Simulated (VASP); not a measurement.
Output of a VASP run:

File OUTCAR:
```
 ion  position               nearest neighbor table
   1  0.000  0.000  0.000-   2 2.23   2 2.23   2 2.23   2 2.23   2 2.23   2 2.23
   2  0.500  0.500  0.500-   1 2.23   1 2.23   1 2.23   1 2.23   1 2.23   1 2.23
  LATTYP: Found a face centered cubic cell.
 ALAT       =     4.4700000000
 Subroutine PRICEL returns:
 Original cell was already a primitive cell.
 Subroutine GETGRP returns: Found 48 space group operations
The static configuration has the point symmetry O_h .
The dynamic configuration has the point symmetry O_h .
 Subroutine INISYM returns: Found 48 space group operations
 Subroutine IBZKPT returns following result:
 Found     84 irreducible k-points:

 Following reciprocal coordinates:
            Coordinates               Weight
  0.000000  0.000000  0.000000      1.000000
  0.076923  0.000000  0.000000      8.000000
  0.153846  0.000000  0.000000      8.000000
  0.230769  0.000000  0.000000      8.000000
  0.307692  0.000000  0.000000      8.000000
  0.384615  0.000000  0.000000      8.000000
  0.461538  0.000000  0.000000      8.000000
  0.076923  0.076923  0.000000      6.000000
  0.153846  0.076923  0.000000     24.000000
  0.230769  0.076923  0.000000     24.000000
  0.307692  0.076923  0.000000     24.000000
  0.384615  0.076923  0.000000     24.000000
  0.461538  0.076923  0.000000     24.000000
 -0.461538  0.076923  0.000000     24.000000
 -0.384615  0.076923  0.000000     24.000000
 -0.307692  0.076923  0.000000     24.000000
 -0.230769  0.076923  0.000000     24.000000
 -0.153846  0.076923  0.000000     24.000000
 -0.076923  0.076923  0.000000     12.000000
  0.153846  0.153846  0.000000      6.000000
  0.230769  0.153846  0.000000     24.000000
  0.307692  0.153846  0.000000     24.000000
  0.384615  0.153846  0.000000     24.000000
  0.461538  0.153846  0.000000     24.000000
 -0.461538  0.153846  0.000000     24.000000
 -0.384615  0.153846  0.000000     24.000000
 -0.307692  0.153846  0.000000     24.000000
 -0.230769  0.153846  0.000000     24.000000
 -0.153846  0.153846  0.000000     12.000000
  0.230769  0.230769  0.000000      6.000000
  0.307692  0.230769  0.000000     24.000000
  0.384615  0.230769  0.000000     24.000000
  0.461538  0.230769  0.000000     24.000000
 -0.461538  0.230769  0.000000     24.000000
 -0.384615  0.230769  0.000000     24.000000
 -0.307692  0.230769  0.000000     24.000000
 -0.230769  0.230769  0.000000     12.000000
  0.307692  0.307692  0.000000      6.000000
  0.384615  0.307692  0.000000     24.000000
  0.461538  0.307692  0.000000     24.000000
   k-points           NKPTS =     84   k-points in BZ     NKDIM =     84   number of bands    NBANDS=     12
   number of dos      NEDOS =    301   number of ions     NIONS =      2
   total plane-waves  NPLWV =  13824
   dimension x,y,z NGX =    24 NGY =   24 NGZ =   24
   dimension x,y,z NGXF=    48 NGYF=   48 NGZF=   48
   ions per type =               1   1
   PREC   = accura    normal or accurate (medium, high low for compatibility)
   ISTART =      0    job   : 0-new  1-cont  2-samecut
   ICHARG =      2    charge: 1-file 2-atom 10-const
   ISPIN  =      1    spin polarized calculation?
   LNONCOLLINEAR =      F non collinear calculations
   LSORBIT =      F    spin-orbit coupling
   INIWAV =      1    electr: 0-lowe 1-rand  2-diag
   ENCUT  =  520.0 eV  38.22 Ry    6.18 a.u.   5.88  5.88  5.88*2*pi/ulx,y,z
   NELM   =    100;   NELMIN=  2; NELMDL= -5     # of ELM steps
   EDIFF  = 0.1E-05   stopping-criterion for ELM
   LREAL  =      F    real-space projection
   NLSPLINE    = F    spline interpolate recip. space projectors
   LMAXMIX     =    4 max onsite mixed and CHGCAR
   VOSKOWN=      0    Vosko Wilk Nusair interpolation
   EDIFFG = -.1E-01   stopping-criterion for IOM
   NSW    =     60    number of steps for IOM
   NBLOCK =      1;   KBLOCK =     60    inner block; outer block
   IBRION =      2    ionic relax: 0-MD 1-quasi-New 2-CG
...
```

OSZICAR:
```
       N       E                     dE             d eps       ncg     rms          rms(c)
DAV:   1     0.153125608925E+03    0.15313E+03   -0.92813E+03  2024   0.142E+03
DAV:   2    -0.142448935657E+02   -0.16737E+03   -0.16061E+03  2272   0.501E+02
DAV:   3    -0.237368279628E+02   -0.94919E+01   -0.89437E+01  2976   0.945E+01
DAV:   4    -0.242946319247E+02   -0.55780E+00   -0.55215E+00  3036   0.231E+01
DAV:   5    -0.243154785066E+02   -0.20847E-01   -0.20848E-01  3180   0.368E+00    0.131E+01
DAV:   6    -0.206762584994E+02    0.36392E+01   -0.19280E+01  3132   0.386E+01    0.393E+00
DAV:   7    -0.205496231747E+02    0.12664E+00   -0.76193E-01  2860   0.933E+00    0.233E+00
DAV:   8    -0.205466874782E+02    0.29357E-02   -0.11040E-01  3024   0.396E+00    0.670E-01
DAV:   9    -0.205446882457E+02    0.19992E-02   -0.15342E-02  2820   0.126E+00    0.315E-01
DAV:  10    -0.205450990058E+02   -0.41076E-03   -0.11727E-03  3172   0.445E-01    0.762E-02
DAV:  11    -0.205450609893E+02    0.38017E-04   -0.24811E-04  2668   0.121E-01    0.211E-02
DAV:  12    -0.205450617340E+02   -0.74468E-06   -0.17390E-05  3192   0.535E-02    0.577E-03
DAV:  13    -0.205450613745E+02    0.35943E-06   -0.43489E-07  1700   0.871E-03
   1 F= -.21187420E+02 E0= -.21187571E+02  d E =-.211874E+02
       N       E                     dE             d eps       ncg     rms          rms(c)
DAV:   1    -0.206088036899E+02   -0.63742E-01   -0.31219E+00  2104   0.283E+01    0.254E+00
DAV:   2    -0.205312276900E+02    0.77576E-01   -0.26294E-01  2472   0.786E+00    0.889E-01
DAV:   3    -0.205161602754E+02    0.15067E-01   -0.58445E-02  3428   0.249E+00    0.291E-01
DAV:   4    -0.205174580619E+02   -0.12978E-02   -0.52069E-03  3428   0.607E-01    0.225E-01
DAV:   5    -0.205191274888E+02   -0.16694E-02   -0.41730E-03  3592   0.520E-01    0.846E-02
DAV:   6    -0.205191372456E+02   -0.97569E-05   -0.89995E-05  2300   0.916E-02    0.882E-02
DAV:   7    -0.205191126746E+02    0.24571E-04   -0.45426E-05  2936   0.519E-02    0.789E-02
DAV:   8    -0.205191355761E+02   -0.22901E-04   -0.88488E-05  2792   0.946E-02    0.417E-02
DAV:   9    -0.205191305634E+02    0.50127E-05   -0.53895E-06  2392   0.295E-02    0.376E-02
DAV:  10    -0.205191277381E+02    0.28253E-05   -0.24011E-06  1892   0.166E-02    0.263E-02
DAV:  11    -0.205191253748E+02    0.23634E-05   -0.26453E-06  2120   0.142E-02    0.154E-02
DAV:  12    -0.205191245592E+02    0.81560E-06   -0.84331E-07  1296   0.998E-03
   2 F= -.21181299E+02 E0= -.21181471E+02  d E =0.612131E-02
       N       E                     dE             d eps       ncg     rms          rms(c)
DAV:   1    -0.205818207107E+02   -0.62695E-01   -0.14652E+00  2136   0.195E+01    0.167E+00
DAV:   2    -0.205468246015E+02    0.34996E-01   -0.13420E-01  2516   0.553E+00    0.621E-01
DAV:   3    -0.205393524450E+02    0.74722E-02   -0.24239E-02  3456   0.164E+00    0.175E-01
DAV:   4    -0.205397807157E+02   -0.42827E-03   -0.34382E-03  3496   0.502E-01    0.152E-01
DAV:   5    -0.205403753116E+02   -0.59460E-03   -0.79583E-04  3760   0.210E-01    0.611E-02
DAV:   6    -0.205404876734E+02   -0.11236E-03   -0.44960E-04  3484   0.179E-01    0.265E-02
DAV:   7    -0.205404882326E+02   -0.55920E-06   -0.71668E-05  2588   0.847E-02    0.804E-03
DAV:   8    -0.205404873579E+02    0.87470E-06   -0.40793E-06  2348   0.228E-02
   3 F= -.21188967E+02 E0= -.21189124E+02  d E =-.154652E-02
```

OUTCAR:
```
------------------------ aborting loop because EDIFF is reached ----------------------------------------
 Edisp (eV)   -0.64848
  FORCE on cell =-STRESS in cart. coord.  units (eV):
  Direction    XX          YY          ZZ          XY          YZ          ZX
  --------------------------------------------------------------------------------------
  Total      -0.00096    -0.00096    -0.00096     0.00000    -0.00000     0.00000
  in kB      -0.06974    -0.06974    -0.06974     0.00000    -0.00000     0.00000
  external pressure =       -0.07 kB  Pullay stress =        0.00 kB
  volume of cell :       22.14
      direct lattice vectors                 reciprocal lattice vectors
     0.000000000  2.228722033  2.228722033    -0.224343813  0.224343813  0.224343813
     2.228722033  0.000000000  2.228722033     0.224343813 -0.224343813  0.224343813
     2.228722033  2.228722033  0.000000000     0.224343813  0.224343813 -0.224343813
  FREE ENERGIE OF THE ION-ELECTRON SYSTEM (eV)
  ---------------------------------------------------
  free  energy   TOTEN  =       -21.1889665113 eV

  energy  without entropy=      -21.1894395340  energy(sigma->0) =      -21.18912419

 reached required accuracy - stopping structural energy minimisation
```
(Selected blocks of OUTCAR.)

### POSCAR
```
NbC
1
    0.0000000000     2.2350000000     2.2350000000
    2.2350000000     0.0000000000     2.2350000000
    2.2350000000     2.2350000000     0.0000000000
Nb C
1 1
Direct
  0.0000000000   0.0000000000   0.0000000000
  0.5000000000   0.5000000000   0.5000000000
```

Q: Write an INCAR and KPOINTS that could have produced this output.

A: This is not unique; one that fits is the input of the run itself, PBE GGA with D3 dispersion (zero damping), plane waves, VASP's PBE PAW potentials (set 64).

### INCAR
```
! general
SYSTEM =NbC
PREC   =Accurate
ENCUT  =520   ! plane-wave cut-off (eV)
LREAL  =.FALSE.   ! projection in real space or not
LASPH  =.TRUE.

! electronic loop
EDIFF  =1E-6
NELM   =100
ALGO   =Normal
LMAXMIX=4

! smearing
ISMEAR =1   ! Methfessel-Paxton
SIGMA  =0.1   ! width (eV)

! functional
GGA    =PE
IVDW   =11   ! D3, zero damping

! ions
IBRION =2
NSW    =60
ISIF   =3   ! ions, shape and volume
EDIFFG =-0.01   ! ionic stop

! output
LWAVE  =.FALSE.
LCHARG =.FALSE.
```

### KPOINTS
```
Automatic mesh
0
Gamma
13 13 13
0 0 0
```

POTCAR, in this order: Nb_sv C (PBE.64 set). Program: vasp_std.

The compound is NbC in the rock salt structure. This run relaxes it. Symmetry was kept, so distortions that lower it aren't found. The electron count is odd and the run is not spin-polarised, which forces a metal.
